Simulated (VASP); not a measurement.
# LuTeBr in VASP: further runs

Runs on LuTeBr. Level: PBE+D3(BJ). Tasks: single point, relaxation of the atoms.

Program: VASP 6.6.1. These are calculated values, not measurements. Logs are shortened: lines on timing, memory, paths and dates and some standing lists are left out, and cuts for length are marked.

## (1) The undisturbed slab

The cell holds a slab with vacuum, 3 atoms: a = 4.134 Å, b = 4.134 Å, c = 32.000 Å, α = 90.00°, β = 90.00°, γ = 120.00°.

The cell was built by a generator and needn't be a form met in nature.

## (2) Single point, PBE+D3(BJ) (strain along x +0.050, atoms relaxed)

INCAR

```
SYSTEM = LuTeBr
ALGO     = Fast           ! electronic algorithm
DIPOL    = 0.5 0.5 0.500
EDIFF    = 1E-7           ! SCF threshold, eV
ENCUT    = 520            ! plane-wave cutoff, eV
GGA      = PE             ! functional
IDIPOL   = 3            
ISIF     = 2              ! what is computed and relaxed
ISMEAR   = 0              ! smearing method
IVDW     = 12             ! dispersion correction
LASPH    = .True.         ! aspherical terms in the spheres
LCHARG   = .False.        ! write CHGCAR
LDIPOL   = .True.       
LREAL    = .False.        ! projectors in reciprocal space
LWAVE    = .False.        ! write WAVECAR
NBANDS   = 26             ! bands
NELM     = 80             ! most SCF steps
PREC     = Accurate       ! precision mode
SIGMA    = 0.02           ! smearing width, eV
```

KPOINTS

```
k-points
0
Gamma
  9 9 1
  0 0 0
```

POSCAR

```
LuTeBr
1.0
    4.3403223866      0.0000000000      0.0000000000
   -2.1701611933      3.5798375689      0.0000000000
    0.0000000000      0.0000000000     32.0000000000
Lu Te Br
1 1 1
Direct
   -0.0024050640     -0.0048101280      0.5009816935
    0.3375056121      0.6750112241      0.5510527722
    0.6648994520      0.3297989039      0.4479655343
```

Potentials or basis: VASP PAW PBE potentials, release 64 (Lu, Te, Br).

On the command line:

```
> cat potpaw_PBE.64/Lu/POTCAR potpaw_PBE.64/Te/POTCAR potpaw_PBE.64/Br/POTCAR > POTCAR
> mpirun -np 1 vasp_std > vasp.out
```

OUTCAR:

```text
SYSTEM = LuTeBr
   EDIFF = 1E-7
   ENCUT = 520
   GGA = PE
   ISIF = 2
   ISMEAR = 0
   IVDW = 12
   LASPH = .True.
   LREAL = .False.
   NELM = 80
   PREC = Accurate
 IVDW          = 12

 ion  position               nearest neighbor table
   1  0.998  0.995  0.501-   2 2.91   3 2.92   2 2.93   2 2.93   3 3.00   3 3.00
   2  0.338  0.675  0.551-   1 2.91   1 2.93   1 2.93
   3  0.665  0.330  0.448-   1 2.92   1 3.00   1 3.00

  Warning from LATTYP: Monoclinic adjustment (A1->A3, A2->A1, A3->A2)!
  LATTYP: Found a base centered orthorhombic cell.
 ALAT       =     4.3403223866
 B/A-ratio  =     1.6495721977
 C/A-ratio  =     7.3727242241

  Lattice vectors:

 A1 = (   2.1701611933,  -3.5798375689,   0.0000000000)
 A2 = (   2.1701611933,   3.5798375689,   0.0000000000)
 A3 = (   0.0000000000,   0.0000000000,  32.0000000000)

Analysis of symmetry for initial positions (statically):
=====================================================================
 Subroutine PRICEL returns:
 Original cell was already a primitive cell.

 Routine SETGRP: Setting up the symmetry group for a
 base centered orthorhombic supercell.

 Subroutine GETGRP returns: Found  2 space group operations
 (whereof  2 operations were pure point group operations)
 out of a pool of  8 trial point group operations.

The static configuration has the point symmetry C_1h.

Analysis of symmetry for dynamics (positions and initial velocities):
=====================================================================
 Subroutine PRICEL returns:
 Original cell was already a primitive cell.

 Routine SETGRP: Setting up the symmetry group for a
 base centered orthorhombic supercell.

 Subroutine GETGRP returns: Found  2 space group operations
 (whereof  2 operations were pure point group operations)
 out of a pool of  8 trial point group operations.

The dynamic configuration has the point symmetry C_1h.

 Subroutine INISYM returns: Found  2 space group operations
 (whereof  2 operations are pure point group operations),
 and found     1 'primitive' translations

----------------------------------------------------------------------------------------

                                     Primitive cell

  volume of cell :     497.2048

  direct lattice vectors                    reciprocal lattice vectors
[... 93 lines left out ...]
   NFREE  =      0    steps in history (QN), initial steepest desc. (CG)
   ISIF   =      2    stress and relaxation
   ISYM   =      2    0-nonsym 1-usesym 2-fastsym
   POTIM  = 0.5000    time-step for ionic-motion
   TEBEG  =    0.0;   TEEND  =   0.0 temperature during run
   PSTRESS=    0.0 pullay stress
   NELECT =      38.0000    total number of electrons
   NUPDOWN=      -1.0000    fix difference up-down
   EMIN   =  10.00;   EMAX   =-10.00  energy-range for DOS
   EFERMI =   0.00;   METHOD = LEGACY
   ISMEAR =     0;   SIGMA  =   0.02  broadening in eV -4-tet -1-fermi 0-gaus
   EFERMI_NEDOS =   21; number of points for ismear=-14 and -15
   IALGO  =     68    algorithm
   IMIX   =      4    mixing-type and parameters
     AMIX     =   0.40;   BMIX     =  1.00
     AMIX_MAG =   1.60;   BMIX_MAG =  1.00
  volume/ion in A,a.u.               =     165.73      1118.43
  Fermi-wavevector in a.u.,A,eV,Ry     =   0.694743  1.312874  6.567097  0.482668
  Thomas-Fermi vector in A             =   1.777322
   LORBIT       =      0    0 simple, 1 ext, 2 COOP (PROOUT), +10 PAW based schemes
   GGA     = PE    functional components
   LHFCALC =     F    Hartree Fock is set to
   AEXX    =    0.0000 exact exchange contribution
   IVDW    =    12    specifies the selected vdW correction
   LEPSILON=     F    determine dielectric tensor
   LRPA    =     F    only Hartree local field effects (RPA)
 non-spin polarized calculation
 RMM-DIIS sequential band-by-band and
 Gauss-broadening in eV      SIGMA  =   0.02
  energy-cutoff  :      520.00
  volume of cell :      497.20
 maximum number of plane-waves:     13438
   NGX = 17   NGY = 15   NGZ =119

 dipolmoment           0.000000      0.000000     -0.000020 electrons x Angstroem

 number of electron      38.0000000 magnetization

 dipolmoment           0.000000      0.000000      0.078393 electrons x Angstroem

 Free energy of the ion-electron system (eV)
  ---------------------------------------------------
  ext. energy  EPLUGINS =         0.00000000
  ---------------------------------------------------
  free energy    TOTEN  =       -13.68198021 eV

  energy without entropy =      -13.68198021  energy(sigma->0) =      -13.68198021

 E-fermi :  -3.8143     XC(G=0):  -2.0954

 val. band max:       -3.9002627966   @ k =   0.0000   0.0000   0.0000
 cond. band min:      -2.0125239194   @ k =   0.4444  -0.0000   0.0000
 fundamental gap:      1.8877388772
 Fermi energy:        -3.8143298760

 k-point     1 :       0.0000    0.0000    0.0000
  band No.  band energies     occupation
      1     -60.1290      2.00000
      2     -30.8479      2.00000
      3     -30.7472      2.00000
      4     -30.7448      2.00000
      5     -19.2541      2.00000
      6     -13.8683      2.00000
[... 685 lines left out ...]
     25       1.5957      0.00000
     26       2.2901      0.00000

 [... further k-points ...]

------------------------ aborting loop because EDIFF is reached ----------------------------------------

 vacuum level on the upper side and lower side of the slab       (xc-potential included)         0.443        -0.455

 Edisp (eV)   -0.65549

 E8    (eV) :    -0.3236

  FORCE on cell =-STRESS in cart. coord.  units (eV):
  Direction    XX          YY          ZZ          XY          YZ          ZX
  --------------------------------------------------------------------------------------
  -------------------------------------------------------------------------------------
  Total      -1.50479    -0.35678    -0.01565     0.00000    -0.00293     0.00000
  in kB      -4.84900    -1.14968    -0.05042     0.00000    -0.00943     0.00000
  external pressure =       -2.02 kB  Pullay stress =        0.00 kB

 VOLUME and BASIS-vectors are now :
 -----------------------------------------------------------------------------
  energy-cutoff  :      520.00
  volume of cell :      497.20
      direct lattice vectors                 reciprocal lattice vectors
     4.340322387  0.000000000  0.000000000     0.230397632  0.139671142  0.000000000
    -2.170161193  3.579837569  0.000000000     0.000000000  0.279342283  0.000000000
     0.000000000  0.000000000 32.000000000     0.000000000  0.000000000  0.031250000

 POSITION                                       TOTAL-FORCE (eV/Angst)
 -----------------------------------------------------------------------------------
      2.17016      3.56262     16.03141         0.000000     -0.003767     -0.010928
      0.00000      2.41643     17.63369         0.000000      0.001110      0.028408
      2.17016      1.18063     14.33490         0.000000      0.002658     -0.017480
 -----------------------------------------------------------------------------------
    total drift:                               -0.000002     -0.000482      0.001237

  FREE ENERGIE OF THE ION-ELECTRON SYSTEM (eV)
  ---------------------------------------------------
  free  energy   TOTEN  =       -14.3374667259 eV

  energy  without entropy=      -14.3374667259  energy(sigma->0) =      -14.33746673

 vacuum level on the upper side and lower side of the slab         2.021         1.108
```

OSZICAR:

```text
N       E                     dE             d eps       ncg     rms          rms(c)
DAV:   1     0.286769842280E+03    0.28677E+03   -0.14264E+04  1732   0.184E+03
DAV:   2     0.299024615686E+02   -0.25687E+03   -0.24580E+03  1660   0.477E+02
DAV:   3    -0.977176647519E+01   -0.39674E+02   -0.39524E+02  1676   0.108E+02
[... 30 lines left out ...]
RMM:  34    -0.136819796696E+02   -0.13592E-06   -0.17554E-06  1403   0.463E-03    0.125E-02
RMM:  35    -0.136819798190E+02   -0.14946E-06   -0.14008E-06  1338   0.382E-03    0.125E-02
RMM:  36    -0.136819799649E+02   -0.14589E-06   -0.11723E-06  1334   0.336E-03    0.125E-02
RMM:  37    -0.136819801614E+02   -0.19654E-06   -0.96544E-07  1317   0.317E-03    0.121E-02
RMM:  38    -0.136819802117E+02   -0.50220E-07   -0.83772E-07  1347   0.314E-03
   1 F= -.14337467E+02 E0= -.14337467E+02  d E =-.133779E-11
```

Wall time 13 min (1 thread of Intel Xeon 6975P-C (Granite Rapids), shared host); peak memory 0.82 GiB.

What came out:

```yaml
Free_energy: -14.3375 eV
Largest_force: 0.028 eV/Å
Band_gap_on_the_k_mesh: 1.89 eV, indirect (least direct gap 2.38 eV)
Dispersion_energy_per_atom: -0.218 eV
```

Forces in eV/Å, atoms in the order of the input:
```
Lu   0.000 -0.004 -0.011
Te   0.000  0.001  0.028
Br   0.000  0.003 -0.017
```

Levels at points of the mesh, in eV from the valence-band top:
| k point | band 15 | band 16 | band 17 | band 18 | band 19 | band 20 | band 21 | band 22 | band 23 | band 24 |
| --- | --- | --- | --- | --- | --- | --- | --- | --- | --- | --- |
| (0.00, 0.00, 0.00) | -3.20 | -3.10 | -1.21 | -0.26 | 0.00 | 2.42 | 2.56 | 2.87 | 3.69 | 4.84 |

Caveat: spin-orbit coupling is left out, which moves the levels of the heavy elements.

## (3) Relaxation of the atoms, PBE+D3(BJ) (strain along x +0.050, atoms relaxed)

INCAR

```
ALGO     = Fast           # electronic algorithm
DIPOL    = 0.5 0.5 0.500
EDIFF    = 1E-6           # SCF threshold, eV
EDIFFG   = -0.01          # ionic threshold
ENCUT    = 520            # plane-wave cutoff, eV
GGA      = PE             # functional
IBRION   = 2              # ionic algorithm
IDIPOL   = 3            
ISIF     = 2              # what is computed and relaxed
ISMEAR   = 0              # smearing method
IVDW     = 12             # dispersion correction
LASPH    = T              # aspherical terms in the spheres
LCHARG   = F              # write CHGCAR
LDIPOL   = T            
LREAL    = F              # projectors in reciprocal space
LWAVE    = F              # write WAVECAR
NELM     = 60             # most SCF steps
NSW      = 60             # ionic steps
PREC     = Accurate       # precision mode
SIGMA    = 0.02           # smearing width, eV
```

KPOINTS

```
k-points
0
Gamma
  9 9 1
```

POSCAR

```
LuTeBr
1.0
    4.3403223866      0.0000000000      0.0000000000
   -2.1701611933      3.5798375689      0.0000000000
    0.0000000000      0.0000000000     32.0000000000
Lu Te Br
1 1 1
Direct
    0.0000000000      0.0000000000      0.5007930117
    0.3333333333      0.6666666667      0.5525543531
    0.6666666667      0.3333333333      0.4466526352
```

Potentials or basis: VASP PAW PBE potentials, release 64 (Lu, Te, Br).

On the command line:

```
> cat potpaw_PBE.64/Lu/POTCAR potpaw_PBE.64/Te/POTCAR potpaw_PBE.64/Br/POTCAR > POTCAR
> mpirun -np 1 vasp_std > vasp.out
```

Wall time 33 min (1 thread of Intel Xeon 6975P-C (Granite Rapids), shared host); peak memory 0.85 GiB.

Results (log left out):

- Free energy: -14.3375 eV
- Energy gained by relaxing: 4.9 meV/atom
- Ionic steps: 13
- Largest force after relaxing: 0.008 eV/Å
- Band gap on the k mesh: 1.88 eV, indirect (least direct gap 2.37 eV)
- Dispersion energy per atom: -0.218 eV

Forces on the atoms (eV/Å):
```
Lu   0.000 -0.002 -0.003
Te   0.000  0.008  0.001
Br   0.000 -0.006  0.002
```

Step by step:
| step | energy change (eV) | largest force (eV/Å) | pressure (GPa) |
| --- | --- | --- | --- |
| 1 | 0.0000 | 0.3611 | -0.39 |
| 2 | -0.0078 | 0.2172 | -0.32 |
| 3 | -0.0118 | 0.1999 | -0.21 |
| 4 | -0.0120 | 0.1677 | -0.22 |
| 5 | -0.0141 | 0.0673 | -0.21 |
| 6 | -0.0144 | 0.0337 | -0.20 |
| 7 | -0.0145 | 0.0161 | -0.20 |
| 8 | -0.0146 | 0.0112 | -0.20 |
| 9 | -0.0146 | 0.0123 | -0.20 |
| 10 | -0.0146 | 0.0135 | -0.20 |
| 11 | -0.0146 | 0.0114 | -0.20 |
| 12 | -0.0146 | 0.0149 | -0.20 |
| 13 | -0.0146 | 0.0080 | -0.19 |

Final structure:
```cif
data_structure
_symmetry_space_group_name_H-M 'P 1'
_symmetry_Int_Tables_number 1
_cell_length_a 4.3403
_cell_length_b 4.1863
_cell_length_c 32.0000
_cell_angle_alpha 90.000
_cell_angle_beta 90.000
_cell_angle_gamma 121.225
_cell_volume 497.20
loop_
_atom_site_label
_atom_site_type_symbol
_atom_site_fract_x
_atom_site_fract_y
_atom_site_fract_z
_atom_site_occupancy
Lu1 Lu 0.99723 0.99447 0.50099 1
Te1 Te 0.33716 0.67433 0.55118 1
Br1 Br 0.66560 0.33121 0.44783 1
```

Levels at points of the mesh, in eV from the valence-band top:
| k point | band 17 | band 18 | band 19 | band 20 | band 21 | band 22 |
| --- | --- | --- | --- | --- | --- | --- |
| (0.00, 0.00, 0.00) | -1.22 | -0.26 | 0.00 | 2.41 | 2.56 | 2.86 |

Caveat: spin-orbit coupling is left out, which moves the levels of the heavy elements.
